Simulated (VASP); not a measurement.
# GePd (Fm-3m) in VASP: single point with PBE

Aim: the single point of GePd with PBE.

All numbers are computed with VASP 6.6.1; they aren't measurements. Logs are shortened: lines on timing, memory, paths and dates and some standing lists are left out, and cuts for length are marked.

**1. The cell of the first run**

The structure is cubic, space group Fm-3m (No. 225). The conventional cell has a = 4.799 Å, b = 4.799 Å, c = 4.799 Å, α = 90.00°, β = 90.00°, γ = 90.00°. Ge (site symmetry m-3m) has 6 Pd at 2.40 Å within 3.2 Å. Pd (site symmetry m-3m) has 6 Ge at 2.40 Å within 3.2 Å.

The cell was generated, and may not be a known phase.

**2. Single point, PBE**

The input, INCAR:

```
SYSTEM = GePd
PREC = Accurate
ENCUT = 500
EDIFF = 1E-6
ISMEAR = 0
SIGMA = 0.1
LREAL = .False.
LASPH = .True.
NELM = 120
ALGO = Normal
ISIF = 2
LWAVE = .False.
LCHARG = .False.
GGA = PE
NBANDS = 19
GGA_COMPAT = .False.
```

The input, KPOINTS:

```
regular mesh
0
Gamma
  6 6 6
  0 0 0
```

The input, POSCAR:

```
GePd
1.0
    0.0000000000      2.3994540800      2.3994540800
    2.3994540800      0.0000000000      2.3994540800
    2.3994540800      2.3994540800      0.0000000000
Ge Pd
1 1
Direct
    0.5000000000      0.5000000000      0.5000000000
    0.0000000000      0.0000000000      0.0000000000
```

Potentials or basis: VASP PAW PBE potentials, release 64 (Ge_d, Pd).

Launch:

```sh
$ cat potpaw_PBE.64/Ge_d/POTCAR potpaw_PBE.64/Pd/POTCAR > POTCAR
$ mpirun -np 1 vasp_std > vasp.out
```

OUTCAR:

```text
SYSTEM = GePd
   PREC = Accurate
   ENCUT = 500
   EDIFF = 1E-6
   ISMEAR = 0
   LREAL = .False.
   LASPH = .True.
   NELM = 120
   ISIF = 2
   GGA = PE

 ion  position               nearest neighbor table
   1  0.500  0.500  0.500-   2 2.40   2 2.40   2 2.40   2 2.40   2 2.40   2 2.40
   2  0.000  0.000  0.000-   1 2.40   1 2.40   1 2.40   1 2.40   1 2.40   1 2.40

  LATTYP: Found a face centered cubic cell.
 ALAT       =     4.7989081600

  Lattice vectors:

 A1 = (   0.0000000000,   2.3994540800,   2.3994540800)
 A2 = (   2.3994540800,   0.0000000000,   2.3994540800)
 A3 = (   2.3994540800,   2.3994540800,   0.0000000000)

Analysis of symmetry for initial positions (statically):
=====================================================================
 Subroutine PRICEL returns:
 Original cell was already a primitive cell.

 Routine SETGRP: Setting up the symmetry group for a
 face centered cubic supercell.

 Subroutine GETGRP returns: Found 48 space group operations
 (whereof 48 operations were pure point group operations)
 out of a pool of 48 trial point group operations.

The static configuration has the point symmetry O_h .

Analysis of symmetry for dynamics (positions and initial velocities):
=====================================================================
 Subroutine PRICEL returns:
 Original cell was already a primitive cell.

 Routine SETGRP: Setting up the symmetry group for a
 face centered cubic supercell.

 Subroutine GETGRP returns: Found 48 space group operations
 (whereof 48 operations were pure point group operations)
 out of a pool of 48 trial point group operations.

The dynamic configuration has the point symmetry O_h .

 Subroutine INISYM returns: Found 48 space group operations
 (whereof 48 operations are pure point group operations),
 and found     1 'primitive' translations

----------------------------------------------------------------------------------------

                                     Primitive cell

  volume of cell :      27.6291

  direct lattice vectors                    reciprocal lattice vectors
     0.000000000  2.399454080  2.399454080    -0.208380733  0.208380733  0.208380733
     2.399454080  0.000000000  2.399454080     0.208380733 -0.208380733  0.208380733
     2.399454080  2.399454080  0.000000000     0.208380733  0.208380733 -0.208380733

  length of vectors
     3.393340502  3.393340502  3.393340502     0.360926017  0.360926017  0.360926017

  position of ions in fractional coordinates (direct lattice)
     0.500000000  0.500000000  0.500000000
     0.000000000  0.000000000  0.000000000

  ion indices of the primitive-cell ions
   primitive index   ion index
                 1           1
                 2           2

----------------------------------------------------------------------------------------

 KPOINTS: regular mesh

Automatic generation of k-mesh.
 Grid dimensions read from file:
 generate k-points for:    6    6    6

 Generating k-lattice:

  Cartesian coordinates                     Fractional coordinates (reciprocal lattice)
    -0.034730122  0.034730122  0.034730122     0.166666667  0.000000000  0.000000000
     0.034730122 -0.034730122  0.034730122     0.000000000  0.166666667  0.000000000
     0.034730122  0.034730122 -0.034730122     0.000000000  0.000000000  0.166666667

  Length of vectors
     0.060154336  0.060154336  0.060154336

  Shift w.r.t. Gamma in fractional coordinates (k-lattice)
     0.000000000  0.000000000  0.000000000

 Subroutine IBZKPT returns following result:
 ===========================================

 Found     16 irreducible k-points:

 Following reciprocal coordinates:
            Coordinates               Weight
  0.000000  0.000000  0.000000      1.000000
  0.166667  0.000000  0.000000      8.000000
  0.333333  0.000000  0.000000      8.000000
  0.500000  0.000000  0.000000      4.000000
  0.166667  0.166667  0.000000      6.000000
  0.333333  0.166667  0.000000     24.000000
[... 8 lines left out ...]
 -0.333333  0.333333  0.166667     24.000000
 -0.333333  0.500000  0.166667     12.000000
   k-points           NKPTS =     16   k-points in BZ     NKDIM =     16   number of bands    NBANDS=     19
   number of dos      NEDOS =    301   number of ions     NIONS =      2
   total plane-waves  NPLWV =  21952
   dimension x,y,z NGX =    28 NGY =   28 NGZ =   28
   dimension x,y,z NGXF=    56 NGYF=   56 NGZF=   56
   ions per type =               1   1
   NGX,Y,Z   is equivalent  to a cutoff of  13.72, 13.72, 13.72 a.u.
   NGXF,Y,Z  is equivalent  to a cutoff of  27.44, 27.44, 27.44 a.u.
 SYSTEM =  GePd
   PREC   = accura    normal or accurate (medium, high low for compatibility)
   ISTART =      0    job   : 0-new  1-cont  2-samecut
   ICHARG =      2    charge: 1-file 2-atom 10-const
   ISPIN  =      1    spin polarized calculation?
   LNONCOLLINEAR =      F non collinear calculations
   LSORBIT =      F    spin-orbit coupling
   LASPH  =      T    aspherical Exc in radial PAW
   ENCUT  =  500.0 eV  36.75 Ry    6.06 a.u.   6.19  6.19  6.19*2*pi/ulx,y,z
   NELM   =    120;   NELMIN=  2; NELMDL= -5     # of ELM steps
   EDIFF  = 0.1E-05   stopping-criterion for ELM
   LREAL  =      F    real-space projection
   EDIFFG = 0.1E-04   stopping-criterion for IOM
   NSW    =      0    number of steps for IOM
   IBRION =     -1    ionic relax: 0-MD 1-quasi-New 2-CG
   NFREE  =      0    steps in history (QN), initial steepest desc. (CG)
   ISIF   =      2    stress and relaxation
   ISYM   =      2    0-nonsym 1-usesym 2-fastsym
   POTIM  = 0.5000    time-step for ionic-motion
   TEBEG  =    0.0;   TEEND  =   0.0 temperature during run
   PSTRESS=    0.0 pullay stress
   NELECT =      24.0000    total number of electrons
   NUPDOWN=      -1.0000    fix difference up-down
   EMIN   =  10.00;   EMAX   =-10.00  energy-range for DOS
   EFERMI =   0.00;   METHOD = LEGACY
   ISMEAR =     0;   SIGMA  =   0.10  broadening in eV -4-tet -1-fermi 0-gaus
   EFERMI_NEDOS =   21; number of points for ismear=-14 and -15
   IALGO  =     38    algorithm
   IMIX   =      4    mixing-type and parameters
     AMIX     =   0.40;   BMIX     =  1.00
     AMIX_MAG =   1.60;   BMIX_MAG =  1.00
  volume/ion in A,a.u.               =      13.81        93.23
  Fermi-wavevector in a.u.,A,eV,Ry     =   1.562030  2.951809 33.197383  2.439939
  Thomas-Fermi vector in A             =   2.665009
   LORBIT       =      0    0 simple, 1 ext, 2 COOP (PROOUT), +10 PAW based schemes
   GGA     = PE    functional components
   LHFCALC =     F    Hartree Fock is set to
   AEXX    =    0.0000 exact exchange contribution
   IVDW    =     0    specifies the selected vdW correction
   LEPSILON=     F    determine dielectric tensor
   LRPA    =     F    only Hartree local field effects (RPA)
 non-spin polarized calculation
 Gauss-broadening in eV      SIGMA  =   0.10
  energy-cutoff  :      500.00
  volume of cell :       27.63
 maximum number of plane-waves:       725
 NGX is ok and might be reduce to    28
   NGX = 13   NGY = 13   NGZ = 13

 number of electron      24.0000003 magnetization

 Free energy of the ion-electron system (eV)
  ---------------------------------------------------
  ext. energy  EPLUGINS =         0.00000000
  ---------------------------------------------------
  free energy    TOTEN  =        -9.01581405 eV

  energy without entropy =       -9.00983500  energy(sigma->0) =       -9.01282452

 E-fermi :  11.4239     XC(G=0): -13.1648

 val. band max:       11.4013366041   @ k =   0.3333   0.1667   0.0000
 cond. band min:      11.6868562569   @ k =   0.5000   0.3333   0.1667
 fundamental gap:      0.2855196528
 Fermi energy:        11.4238973813

 k-point     1 :       0.0000    0.0000    0.0000
  band No.  band energies     occupation
      1     -13.7254      2.00000
      2     -13.7254      2.00000
      3     -13.6668      2.00000
      4     -13.6668      2.00000
      5     -13.6668      2.00000
      6      -1.9837      2.00000
[... 11 lines left out ...]
     18      24.7930      0.00000
     19      24.7930      0.00000

 k-point     2 :       0.1667    0.0000    0.0000
  band No.  band energies     occupation
      1     -13.7154      2.00000
      2     -13.7154      2.00000
      3     -13.6637      2.00000
      4     -13.6592      2.00000
      5     -13.6592      2.00000
      6      -1.4164      2.00000
[... 11 lines left out ...]
     18      23.7041      0.00000
     19      25.6748      0.00000

 k-point     3 :       0.3333    0.0000    0.0000
  band No.  band energies     occupation
      1     -13.6968      2.00000
      2     -13.6968      2.00000
      3     -13.6576      2.00000
      4     -13.6425      2.00000
      5     -13.6425      2.00000
      6       0.1795      2.00000
[... 11 lines left out ...]
     18      25.1123      0.00000
     19      27.7480      0.00000

 k-point     4 :       0.5000    0.0000    0.0000
  band No.  band energies     occupation
      1     -13.6884      2.00000
      2     -13.6884      2.00000
      3     -13.6545      2.00000
      4     -13.6333      2.00000
      5     -13.6333      2.00000
      6       1.9514      2.00000
[... 11 lines left out ...]
     18      25.8817      0.00000
     19      29.2632      0.00000

 k-point     5 :       0.1667    0.1667    0.0000
  band No.  band energies     occupation
      1     -13.7199      2.00000
      2     -13.7087      2.00000
      3     -13.6722      2.00000
      4     -13.6528      2.00000
      5     -13.6528      2.00000
      6      -1.2521      2.00000
[... 11 lines left out ...]
     18      24.1344      0.00000
     19      25.0939      0.00000

 k-point     6 :       0.3333    0.1667    0.0000
  band No.  band energies     occupation
      1     -13.7077      2.00000
      2     -13.6984      2.00000
      3     -13.6695      2.00000
      4     -13.6412      2.00000
      5     -13.6386      2.00000
      6      -0.0998      2.00000
[... 11 lines left out ...]
     18      23.7832      0.00000
     19      27.9425      0.00000

 k-point     7 :       0.5000    0.1667    0.0000
  band No.  band energies     occupation
      1     -13.6955      2.00000
      2     -13.6911      2.00000
      3     -13.6560      2.00000
      4     -13.6372      2.00000
      5     -13.6304      2.00000
      6       1.5150      2.00000
[... 11 lines left out ...]
     18      25.3401      0.00000
     19      28.1779      0.00000

 k-point     8 :      -0.3333    0.1667    0.0000
  band No.  band energies     occupation
      1     -13.7023      2.00000
      2     -13.6854      2.00000
      3     -13.6522      2.00000
      4     -13.6390      2.00000
      5     -13.6380      2.00000
      6       1.1049      2.00000
[... 11 lines left out ...]
     18      26.4913      0.00000
     19      26.7882      0.00000

 k-point     9 :      -0.1667    0.1667    0.0000
  band No.  band energies     occupation
      1     -13.7119      2.00000
      2     -13.6973      2.00000
      3     -13.6611      2.00000
      4     -13.6527      2.00000
      5     -13.6452      2.00000
      6      -0.5313      2.00000
[... 11 lines left out ...]
     18      24.9088      0.00000
     19      26.0047      0.00000

 k-point    10 :       0.3333    0.3333    0.0000
  band No.  band energies     occupation
      1     -13.7090      2.00000
      2     -13.7062      2.00000
      3     -13.6832      2.00000
      4     -13.6280      2.00000
      5     -13.6280      2.00000
      6       0.3155      2.00000
[... 11 lines left out ...]
     18      26.3614      0.00000
     19      28.9538      0.00000

 k-point    11 :       0.5000    0.3333    0.0000
  band No.  band energies     occupation
      1     -13.7113      2.00000
      2     -13.6989      2.00000
      3     -13.6772      2.00000
      4     -13.6250      2.00000
      5     -13.6222      2.00000
      6       1.0484      2.00000
[... 11 lines left out ...]
     18      26.6872      0.00000
     19      30.3387      0.00000

 k-point    12 :      -0.3333    0.3333    0.0000
  band No.  band energies     occupation
      1     -13.7093      2.00000
      2     -13.6863      2.00000
      3     -13.6560      2.00000
      4     -13.6364      2.00000
      5     -13.6279      2.00000
      6       1.5863      2.00000
[... 11 lines left out ...]
     18      26.0968      0.00000
     19      26.3323      0.00000

 k-point    13 :       0.5000    0.5000    0.0000
  band No.  band energies     occupation
      1     -13.7199      2.00000
      2     -13.7036      2.00000
      3     -13.6887      2.00000
      4     -13.6172      2.00000
      5     -13.6172      2.00000
      6       0.8835      2.00000
[... 11 lines left out ...]
     18      29.5046      0.00000
     19      30.2807      0.00000

 k-point    14 :       0.5000    0.3333    0.1667
  band No.  band energies     occupation
      1     -13.7075      2.00000
      2     -13.6914      2.00000
      3     -13.6656      2.00000
      4     -13.6357      2.00000
      5     -13.6289      2.00000
      6       0.9365      2.00000
[... 11 lines left out ...]
     18      26.5259      0.00000
     19      28.6213      0.00000

 k-point    15 :      -0.3333    0.3333    0.1667
  band No.  band energies     occupation
      1     -13.7087      2.00000
      2     -13.6869      2.00000
      3     -13.6506      2.00000
      4     -13.6468      2.00000
      5     -13.6229      2.00000
      6       1.5873      2.00000
[... 11 lines left out ...]
     18      25.1016      0.00000
     19      27.4135      0.00000

 k-point    16 :      -0.3333    0.5000    0.1667
  band No.  band energies     occupation
      1     -13.7163      2.00000
      2     -13.6917      2.00000
      3     -13.6693      2.00000
      4     -13.6336      2.00000
      5     -13.6172      2.00000
      6       1.3077      2.00000
[... 11 lines left out ...]
     18      26.2358      0.00000
     19      30.0166      0.00000

------------------------ aborting loop because EDIFF is reached ----------------------------------------

  FORCE on cell =-STRESS in cart. coord.  units (eV):
  Direction    XX          YY          ZZ          XY          YZ          ZX
  --------------------------------------------------------------------------------------
  -------------------------------------------------------------------------------------
  Total        8.8356177      8.8356177      8.8356177      0.0000000     -0.0000000     -0.0000000
  in kB      512.3658514    512.3658514    512.3658514      0.0000000     -0.0000000     -0.0000000
  external PRESSURE =     512.3658514 kB  Pullay stress =       0.0000000 kB

 VOLUME and BASIS-vectors are now :
 -----------------------------------------------------------------------------
  energy-cutoff  :      500.00
  volume of cell :       27.63
      direct lattice vectors                 reciprocal lattice vectors
     0.000000000  2.399454080  2.399454080    -0.208380733  0.208380733  0.208380733
     2.399454080  0.000000000  2.399454080     0.208380733 -0.208380733  0.208380733
     2.399454080  2.399454080  0.000000000     0.208380733  0.208380733 -0.208380733

 POSITION                                       TOTAL-FORCE (eV/Angst)
 -----------------------------------------------------------------------------------
      2.39945      2.39945      2.39945        -0.000000     -0.000000      0.000000
      0.00000      0.00000      0.00000         0.000000      0.000000     -0.000000
 -----------------------------------------------------------------------------------
    total drift:                                0.000000      0.000000      0.000000

  FREE ENERGIE OF THE ION-ELECTRON SYSTEM (eV)
  ---------------------------------------------------
  free  energy   TOTEN  =        -9.0158140481 eV

  energy  without entropy=       -9.0098350005  energy(sigma->0) =       -9.01282452
```

Wall time 12 s (1 thread of Intel Xeon (Emerald Rapids), shared host); peak memory 0.16 GiB.

Results:

| Property | Result |
| --- | --- |
| Free energy | -9.0158 eV |
| Pressure | 51.2 GPa |
| Band gap on the k mesh | zero (bands 12 and 13 overlap by 4.10 eV) |

Caveat: the k points lie up to 0.38 Å⁻¹ apart, too coarse for converged energies and pressures of a metal.

The gap in the log of VASP goes by the Fermi energy; the results here count the filled bands.